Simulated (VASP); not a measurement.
OSZICAR of a VASP run on CdSe (relaxed from the wurtzite structure, space group P6_3mc):

### OSZICAR
```
       N       E                     dE             d eps       ncg     rms          rms(c)
DAV:   1     0.239568860528E+03    0.23957E+03   -0.17072E+04   924   0.144E+03
DAV:   2     0.929214537791E-03   -0.23957E+03   -0.23390E+03  1038   0.349E+02
DAV:   3    -0.128676492555E+02   -0.12869E+02   -0.12828E+02  1098   0.808E+01
DAV:   4    -0.129792309066E+02   -0.11158E+00   -0.11154E+00  1032   0.733E+00
DAV:   5    -0.129801355735E+02   -0.90467E-03   -0.90462E-03  1122   0.605E-01    0.105E+01
DAV:   6    -0.122670340655E+02    0.71310E+00   -0.16927E+00  1194   0.151E+01    0.795E+00
DAV:   7    -0.122301727149E+02    0.36861E-01   -0.67957E-01  1020   0.490E+00    0.276E+00
DAV:   8    -0.122227875227E+02    0.73852E-02   -0.96777E-02   996   0.368E+00    0.467E-01
DAV:   9    -0.122222948111E+02    0.49271E-03   -0.11583E-02  1056   0.146E+00    0.171E-01
DAV:  10    -0.122222730512E+02    0.21760E-04   -0.10238E-03  1038   0.402E-01    0.653E-02
DAV:  11    -0.122223196044E+02   -0.46553E-04   -0.13230E-04   996   0.852E-02    0.231E-02
DAV:  12    -0.122223209363E+02   -0.13319E-05   -0.29368E-05  1110   0.665E-02    0.125E-02
DAV:  13    -0.122223218894E+02   -0.95306E-06   -0.58637E-06   980   0.285E-02
   1 F= -.89579988E+01 E0= -.89579988E+01  d E =-.895800E+01
```

### Question
Which electronic solver shows in the log?

### Answer
It is blocked Davidson (ALGO = Normal, or the opening steps of other solvers). The INCAR had ALGO = Normal.

### Question
Can the final energy be trusted as converged?

### Answer
Self-consistency was reached. It stopped with EDIFF = 1E-6, NELM = 100, NSW = 40 and EDIFFG = -0.02 after 1 ionic step (PBEsol GGA, plane waves, VASP's PBE PAW potentials (set 64)).

The structure was generated: CdSe was put into the wurtzite type (P6_3mc), its usual phase at ambient pressure (under compression real CdSe turns to rock salt). It was relaxed first under an external pressure of 5 GPa, which this run keeps (PSTRESS = 50). So F and E0 in the last line are enthalpies, with the PV term added, while the energy itself is the -12.222 eV of the last DAV step.
